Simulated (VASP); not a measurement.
# TaTc (Pm-3m) in VASP: notebook

The runs below take TaTc through single point, relaxation of cell and atoms, with PBEsol.

Everything below comes from runs of VASP 6.6.1. Logs are shortened: lines on timing, memory, paths and dates and some standing lists are left out, and cuts for length are marked.

### Step 1. The cell of the first run

The structure is cubic, space group Pm-3m (No. 221). The conventional cell has a = 3.152 Å, b = 3.152 Å, c = 3.152 Å, α = 90.00°, β = 90.00°, γ = 90.00°. Within 3.6 Å of Ta (site symmetry m-3m) lie 8 Tc at 2.73 Å and 6 Ta at 3.15 Å. Tc (site symmetry m-3m) has 8 Ta at 2.73 Å and 6 Tc at 3.15 Å within 3.6 Å.

### Step 2. Single point, PBEsol

INCAR reads:

```
PREC = Accurate
ENCUT = 520
EDIFF = 1E-7
ISMEAR = 1
SIGMA = 0.1
LREAL = False
LASPH = True
NELM = 100
ALGO = Normal
ISIF = 2
LWAVE = False
LCHARG = False
GGA = PS
NBANDS = 19
```

KPOINTS reads:

```
regular mesh
0
Gamma
  13 13 13
```

POSCAR reads:

```
TaTc
1.0
    3.1519842005      0.0000000000      0.0000000000
    0.0000000000      3.1519842005      0.0000000000
    0.0000000000      0.0000000000      3.1519842005
Ta Tc
1 1
Direct
    0.0000000000      0.0000000000      0.0000000000
    0.5000000000      0.5000000000      0.5000000000
```

Potentials or basis: VASP PAW PBE potentials, release 64 (Ta_pv, Tc_pv).

The run is started by

```console
$ cat potpaw_PBE.64/Ta_pv/POTCAR potpaw_PBE.64/Tc_pv/POTCAR > POTCAR
$ mpirun -np 1 vasp_std > vasp.out
```

OUTCAR:

```text
PREC = Accurate
   ENCUT = 520
   EDIFF = 1E-7
   ISMEAR = 1
   LREAL = False
   LASPH = True
   NELM = 100
   ISIF = 2
   GGA = PS

 ion  position               nearest neighbor table
   1  0.000  0.000  0.000-   2 2.73   2 2.73   2 2.73   2 2.73   2 2.73   2 2.73   2 2.73   2 2.73

   2  0.500  0.500  0.500-   1 2.73   1 2.73   1 2.73   1 2.73   1 2.73   1 2.73   1 2.73   1 2.73

  LATTYP: Found a simple cubic cell.
 ALAT       =     3.1519842005

  Lattice vectors:

 A1 = (   3.1519842005,   0.0000000000,   0.0000000000)
 A2 = (   0.0000000000,   3.1519842005,   0.0000000000)
 A3 = (   0.0000000000,   0.0000000000,   3.1519842005)

Analysis of symmetry for initial positions (statically):
=====================================================================
 Subroutine PRICEL returns:
 Original cell was already a primitive cell.

 Routine SETGRP: Setting up the symmetry group for a
 simple cubic supercell.

 Subroutine GETGRP returns: Found 48 space group operations
 (whereof 48 operations were pure point group operations)
 out of a pool of 48 trial point group operations.

The static configuration has the point symmetry O_h .

Analysis of symmetry for dynamics (positions and initial velocities):
=====================================================================
 Subroutine PRICEL returns:
 Original cell was already a primitive cell.

 Routine SETGRP: Setting up the symmetry group for a
 simple cubic supercell.

 Subroutine GETGRP returns: Found 48 space group operations
 (whereof 48 operations were pure point group operations)
 out of a pool of 48 trial point group operations.

The dynamic configuration has the point symmetry O_h .

 Subroutine INISYM returns: Found 48 space group operations
 (whereof 48 operations are pure point group operations),
 and found     1 'primitive' translations

----------------------------------------------------------------------------------------

                                     Primitive cell

  volume of cell :      31.3150

  direct lattice vectors                    reciprocal lattice vectors
     3.151984200  0.000000000  0.000000000     0.317260474  0.000000000  0.000000000
     0.000000000  3.151984200  0.000000000     0.000000000  0.317260474  0.000000000
     0.000000000  0.000000000  3.151984200     0.000000000  0.000000000  0.317260474

  length of vectors
     3.151984200  3.151984200  3.151984200     0.317260474  0.317260474  0.317260474

  position of ions in fractional coordinates (direct lattice)
     0.000000000  0.000000000  0.000000000
     0.500000000  0.500000000  0.500000000

  ion indices of the primitive-cell ions
   primitive index   ion index
                 1           1
                 2           2

----------------------------------------------------------------------------------------

 KPOINTS: regular mesh

Automatic generation of k-mesh.
 Grid dimensions read from file:
 generate k-points for:   13   13   13

 Generating k-lattice:

  Cartesian coordinates                     Fractional coordinates (reciprocal lattice)
     0.024404652  0.000000000  0.000000000     0.076923077  0.000000000  0.000000000
     0.000000000  0.024404652  0.000000000     0.000000000  0.076923077  0.000000000
     0.000000000  0.000000000  0.024404652     0.000000000  0.000000000  0.076923077

  Length of vectors
     0.024404652  0.024404652  0.024404652

  Shift w.r.t. Gamma in fractional coordinates (k-lattice)
     0.000000000  0.000000000  0.000000000

 Subroutine IBZKPT returns following result:
 ===========================================

 Found     84 irreducible k-points:

 Following reciprocal coordinates:
            Coordinates               Weight
  0.000000  0.000000  0.000000      1.000000
  0.076923  0.000000  0.000000      6.000000
  0.153846  0.000000  0.000000      6.000000
  0.230769  0.000000  0.000000      6.000000
  0.307692  0.000000  0.000000      6.000000
  0.384615  0.000000  0.000000      6.000000
[... 16 lines left out ...]
  0.307692  0.307692  0.000000     12.000000
  0.384615  0.307692  0.000000     24.000000
 [... further k-points ...]
   k-points           NKPTS =     84   k-points in BZ     NKDIM =     84   number of bands    NBANDS=     19
   number of dos      NEDOS =    301   number of ions     NIONS =      2
   total plane-waves  NPLWV =  13824
   dimension x,y,z NGX =    24 NGY =   24 NGZ =   24
   dimension x,y,z NGXF=    48 NGYF=   48 NGZF=   48
   ions per type =               1   1
   NGX,Y,Z   is equivalent  to a cutoff of  12.66, 12.66, 12.66 a.u.
   NGXF,Y,Z  is equivalent  to a cutoff of  25.32, 25.32, 25.32 a.u.
 SYSTEM =  unknown system
   PREC   = accura    normal or accurate (medium, high low for compatibility)
   ISTART =      0    job   : 0-new  1-cont  2-samecut
   ICHARG =      2    charge: 1-file 2-atom 10-const
   ISPIN  =      1    spin polarized calculation?
   LNONCOLLINEAR =      F non collinear calculations
   LSORBIT =      F    spin-orbit coupling
   LASPH  =      T    aspherical Exc in radial PAW
   ENCUT  =  520.0 eV  38.22 Ry    6.18 a.u.   5.86  5.86  5.86*2*pi/ulx,y,z
   NELM   =    100;   NELMIN=  2; NELMDL= -5     # of ELM steps
   EDIFF  = 0.1E-06   stopping-criterion for ELM
   LREAL  =      F    real-space projection
   EDIFFG = 0.1E-05   stopping-criterion for IOM
   NSW    =      0    number of steps for IOM
   IBRION =     -1    ionic relax: 0-MD 1-quasi-New 2-CG
   NFREE  =      0    steps in history (QN), initial steepest desc. (CG)
   ISIF   =      2    stress and relaxation
   ISYM   =      2    0-nonsym 1-usesym 2-fastsym
   POTIM  = 0.5000    time-step for ionic-motion
   TEBEG  =    0.0;   TEEND  =   0.0 temperature during run
   PSTRESS=    0.0 pullay stress
   NELECT =      24.0000    total number of electrons
   NUPDOWN=      -1.0000    fix difference up-down
   EMIN   =  10.00;   EMAX   =-10.00  energy-range for DOS
   EFERMI =   0.00;   METHOD = LEGACY
   ISMEAR =     1;   SIGMA  =   0.10  broadening in eV -4-tet -1-fermi 0-gaus
   EFERMI_NEDOS =   21; number of points for ismear=-14 and -15
   IALGO  =     38    algorithm
   IMIX   =      4    mixing-type and parameters
     AMIX     =   0.40;   BMIX     =  1.00
     AMIX_MAG =   1.60;   BMIX_MAG =  1.00
  volume/ion in A,a.u.               =      15.66       105.66
  Fermi-wavevector in a.u.,A,eV,Ry     =   1.498170  2.831132 30.538474  2.244515
  Thomas-Fermi vector in A             =   2.609964
   LORBIT       =      0    0 simple, 1 ext, 2 COOP (PROOUT), +10 PAW based schemes
   GGA     = PS    functional components
   LHFCALC =     F    Hartree Fock is set to
   AEXX    =    0.0000 exact exchange contribution
   IVDW    =     0    specifies the selected vdW correction
   LEPSILON=     F    determine dielectric tensor
   LRPA    =     F    only Hartree local field effects (RPA)
 non-spin polarized calculation
 Methfessel and Paxton  Order N= 1 SIGMA  =   0.10
  energy-cutoff  :      520.00
  volume of cell :       31.31
 maximum number of plane-waves:       866
 NGX is ok and might be reduce to    24
   NGX = 11   NGY = 11   NGZ = 11

 number of electron      23.9999996 magnetization

 Free energy of the ion-electron system (eV)
  ---------------------------------------------------
  ext. energy  EPLUGINS =         0.00000000
  ---------------------------------------------------
  free energy    TOTEN  =       -24.77500590 eV

  energy without entropy =      -24.77367597  energy(sigma->0) =      -24.77456259

 E-fermi :   9.4897     XC(G=0): -13.4512

 val. band max:        9.4845085385   @ k =   0.4615   0.4615   0.1538
 cond. band min:       9.5173618759   @ k =   0.4615   0.1538   0.0769
 fundamental gap:      0.0328533374
 Fermi energy:         9.4897080489

 k-point     1 :       0.0000    0.0000    0.0000
  band No.  band energies     occupation
      1     -29.2937      2.00000
      2     -29.2937      2.00000
      3     -29.2937      2.00000
      4     -24.8538      2.00000
      5     -24.8538      2.00000
      6     -24.8538      2.00000
[... 11 lines left out ...]
     18      18.3437      0.00000
     19      18.3437      0.00000

 k-point     2 :       0.0769    0.0000    0.0000
  band No.  band energies     occupation
      1     -29.3019      2.00000
      2     -29.2907      2.00000
      3     -29.2907      2.00000
      4     -24.8773      2.00000
      5     -24.8557      2.00000
      6     -24.8557      2.00000
[... 11 lines left out ...]
     18      17.9253      0.00000
     19      19.0161      0.00000

 k-point     3 :       0.1538    0.0000    0.0000
  band No.  band energies     occupation
      1     -29.3244      2.00000
      2     -29.2826      2.00000
      3     -29.2826      2.00000
      4     -24.9420      2.00000
      5     -24.8610      2.00000
      6     -24.8610      2.00000
[... 11 lines left out ...]
     18      16.9268      0.00000
     19      20.4724      0.00000

 k-point     4 :       0.2308    0.0000    0.0000
  band No.  band energies     occupation
      1     -29.3560      2.00000
      2     -29.2710      2.00000
      3     -29.2710      2.00000
      4     -25.0323      2.00000
      5     -24.8686      2.00000
      6     -24.8686      2.00000
[... 11 lines left out ...]
     18      15.7857      0.00000
     19      22.2178      0.00000

 k-point     5 :       0.3077    0.0000    0.0000
  band No.  band energies     occupation
      1     -29.3891      2.00000
      2     -29.2586      2.00000
      3     -29.2586      2.00000
      4     -25.1268      2.00000
      5     -24.8768      2.00000
      6     -24.8768      2.00000
[... 11 lines left out ...]
     18      14.8789      0.00000
     19      23.0574      0.00000
[... 334 lines left out ...]
      2     -29.3522      2.00000
      3     -29.2382      2.00000
      4     -25.1475      2.00000
      5     -24.9802      2.00000
      6     -24.8718      2.00000
[... 11 lines left out ...]
     18      15.4453      0.00000
     19      21.4947      0.00000

 k-point    22 :       0.4615    0.2308    0.0000
  band No.  band energies     occupation
      1     -29.4582      2.00000
      2     -29.3557      2.00000
      3     -29.2340      2.00000
      4     -25.1758      2.00000
      5     -24.9797      2.00000
      6     -24.8723      2.00000
[... 11 lines left out ...]
     18      14.7632      0.00000
     19      21.8311      0.00000

 k-point    23 :       0.3077    0.3077    0.0000
  band No.  band energies     occupation
      1     -29.4300      2.00000
      2     -29.3835      2.00000
      3     -29.2385      2.00000
      4     -25.0987      2.00000
      5     -25.0183      2.00000
      6     -24.8680      2.00000
[... 11 lines left out ...]
     18      16.3528      0.00000
     19      20.3990      0.00000

 k-point    24 :       0.3846    0.3077    0.0000
  band No.  band energies     occupation
      1     -29.4551      2.00000
      2     -29.4062      2.00000
      3     -29.2327      2.00000
      4     -25.1193      2.00000
      5     -25.0294      2.00000
      6     -24.8655      2.00000
[... 11 lines left out ...]
     18      15.5349      0.00000
     19      20.6550      0.00000

 [... further k-points ...]

------------------------ aborting loop because EDIFF is reached ----------------------------------------

  FORCE on cell =-STRESS in cart. coord.  units (eV):
  Direction    XX          YY          ZZ          XY          YZ          ZX
  --------------------------------------------------------------------------------------
  -------------------------------------------------------------------------------------
  Total       -0.0039114     -0.0039114     -0.0039114      0.0000000     -0.0000000      0.0000000
  in kB       -0.2001177     -0.2001177     -0.2001177      0.0000000     -0.0000000      0.0000000
  external PRESSURE =      -0.2001177 kB  Pullay stress =       0.0000000 kB

 VOLUME and BASIS-vectors are now :
 -----------------------------------------------------------------------------
  energy-cutoff  :      520.00
  volume of cell :       31.31
      direct lattice vectors                 reciprocal lattice vectors
     3.151984200  0.000000000  0.000000000     0.317260474  0.000000000  0.000000000
     0.000000000  3.151984200  0.000000000     0.000000000  0.317260474  0.000000000
     0.000000000  0.000000000  3.151984200     0.000000000  0.000000000  0.317260474

 POSITION                                       TOTAL-FORCE (eV/Angst)
 -----------------------------------------------------------------------------------
      0.00000      0.00000      0.00000         0.000000      0.000000      0.000000
      1.57599      1.57599      1.57599         0.000000      0.000000      0.000000
 -----------------------------------------------------------------------------------
    total drift:                                0.000000      0.000000     -0.000000

  FREE ENERGIE OF THE ION-ELECTRON SYSTEM (eV)
  ---------------------------------------------------
  free  energy   TOTEN  =       -24.7750058989 eV

  energy  without entropy=      -24.7736759690  energy(sigma->0) =      -24.77456259
```

Run time: 14 s. Hardware: 1 thread of Intel Xeon 6975P-C (Granite Rapids), shared host; peak memory 0.17 GiB.

What came out:

```
Free energy            : -24.7750 eV
Pressure               : 0.0 GPa
Band gap on the k mesh : zero (bands 12 and 13 overlap by 1.64 eV)
```

Levels at points of the mesh, in eV from the Fermi level:
| k point | band 10 | band 11 | band 12 | band 13 | band 14 | band 15 |
| --- | --- | --- | --- | --- | --- | --- |
| (0.00, 0.00, 0.00) | -1.39 | -1.39 | -1.39 | 2.02 | 2.02 | 5.10 |

Caveat: the PAW data sets were made with another functional, which shifts forces and pressure a little; spin-orbit coupling is left out, which moves the levels of the heavy elements.

### Step 3. Single point, PBEsol

This run uses another cell than the first one, of 15.97 Å³/atom.

INCAR reads:

```
ALGO     = Normal         # electronic algorithm
EDIFF    = 1E-7           # SCF threshold, eV
ENCUT    = 520            # plane-wave cutoff, eV
GGA      = PS             # functional
ISIF     = 2              # what is computed and relaxed
ISMEAR   = 1              # smearing method
LASPH    = T              # aspherical terms in the spheres
LCHARG   = F              # write CHGCAR
LREAL    = F              # projectors in reciprocal space
LWAVE    = F              # write WAVECAR
NBANDS   = 19             # bands
NELM     = 100            # most SCF steps
PREC     = Accurate       # precision mode
SIGMA    = 0.1            # smearing width, eV
```

KPOINTS reads:

```
k-points
0
Gamma
  13 13 13
```

POSCAR reads:

```
TaTc
1.0
    3.1728588764      0.0000000000      0.0000000000
    0.0000000000      3.1728588764      0.0000000000
    0.0000000000      0.0000000000      3.1728588764
Ta Tc
1 1
Direct
    0.0000000000      0.0000000000      0.0000000000
    0.5000000000      0.5000000000      0.5000000000
```

Potentials or basis: VASP PAW PBE potentials, release 64 (Ta_pv, Tc_pv).

The run is started by

```console
$ cat potpaw_PBE.64/Ta_pv/POTCAR potpaw_PBE.64/Tc_pv/POTCAR > POTCAR
$ mpirun -np 1 vasp_std > vasp.out
```

Run time: 14 s. Hardware: 1 thread of Intel Xeon 6975P-C (Granite Rapids), shared host; peak memory 0.17 GiB.

It converged, with:

```yaml
Free_energy: -24.7652 eV
Pressure: -5.2 GPa
Band_gap_on_the_k_mesh: zero (bands 12 and 13 overlap by 1.56 eV)
```

Levels at points of the mesh, in eV from the Fermi level:
```
           k point  band 8  band 9  band 10  band 11  band 12  band 13  band 14  band 15  band 16  band 17
(0.00, 0.00, 0.00)   -5.38   -5.38    -1.34    -1.34    -1.34     1.99     1.99     4.98     4.98     4.98
```

Caveat: the PAW data sets were made with another functional, which shifts forces and pressure a little; spin-orbit coupling is left out, which moves the levels of the heavy elements.

### Step 4. Relaxation of cell and atoms, PBEsol

INCAR reads:

```
  PREC = Accurate
  ENCUT = 600
  EDIFF = 1E-6
  ISMEAR = 1
  SIGMA = 0.1
  LREAL = F
  LASPH = T
  NELM = 100
  ALGO = Normal
  ISIF = 3
  LWAVE = F
  LCHARG = F
  GGA = PS
  IBRION = 2
  NSW = 80
  EDIFFG = -0.03
```

KPOINTS reads:

```
Automatic mesh
0
Gamma
  13 13 13
```

POSCAR reads:

```
TaTc
1.0
    3.1519842005      0.0000000000      0.0000000000
    0.0000000000      3.1519842005      0.0000000000
    0.0000000000      0.0000000000      3.1519842005
Ta Tc
1 1
Direct
    0.0000000000      0.0000000000      0.0000000000
    0.5000000000      0.5000000000      0.5000000000
```

The run is started by

```console
$ cat potpaw_PBE.64/Ta_pv/POTCAR potpaw_PBE.64/Tc_pv/POTCAR > POTCAR
$ mpirun -np 1 vasp_std > vasp.out
```

Run time: 19 s. Hardware: 1 thread of Intel Xeon 6975P-C (Granite Rapids), shared host; peak memory 0.19 GiB.

Results (log left out):

| Property | Result |
| --- | --- |
| Free energy | -24.7759 eV |
| Pressure after relaxing | 0.1 GPa |
| Band gap on the k mesh | zero (bands 12 and 13 overlap by 1.64 eV) |

Final structure:
```cif
data_structure
_symmetry_space_group_name_H-M 'P 1'
_symmetry_Int_Tables_number 1
_cell_length_a 3.1520
_cell_length_b 3.1520
_cell_length_c 3.1520
_cell_angle_alpha 90.000
_cell_angle_beta 90.000
_cell_angle_gamma 90.000
_cell_volume 31.31
loop_
_atom_site_label
_atom_site_type_symbol
_atom_site_fract_x
_atom_site_fract_y
_atom_site_fract_z
_atom_site_occupancy
Ta1 Ta 0.00000 0.00000 0.00000 1
Tc1 Tc 0.50000 0.50000 0.50000 1
```

Levels at points of the mesh, in eV from the Fermi level:
| k point | band 10 | band 11 | band 12 | band 13 | band 14 | band 15 |
| --- | --- | --- | --- | --- | --- | --- |
| (0.00, 0.00, 0.00) | -1.39 | -1.39 | -1.39 | 2.02 | 2.02 | 5.10 |

Caveat: the relaxation stopped at its first step, so nothing moved; the PAW data sets were made with another functional, which shifts forces and pressure a little; spin-orbit coupling is left out, which moves the levels of the heavy elements.

### Step 5. The runs side by side

| task | cell | cutoff (eV) | gap on the mesh (eV) | pressure (GPa) |
| --- | --- | --- | --- | --- |
| single point | a = 3.152 Å, 2 atoms | 520 | none | 0.0 |
| single point | a = 3.173 Å, 2 atoms | 520 | none | -5.2 |
| relaxation of cell and atoms | relaxed from a = 3.152 Å, 2 atoms | 600 | none | 0.1 |

Alike in all rows: level PBEsol; potentials or basis VASP PAW PBE potentials, release 64 (Ta_pv, Tc_pv); no spin polarisation; k mesh 13 × 13 × 13; smearing methfessel-paxton 0.1 eV.

Caveats: the PAW data sets were made with another functional, which shifts forces and pressure a little; spin-orbit coupling is left out, which moves the levels of the heavy elements; the relaxation stopped at its first step, so nothing moved (at least some runs).

Total energies depend on the potentials used, so only differences within one code and one set of settings carry meaning.
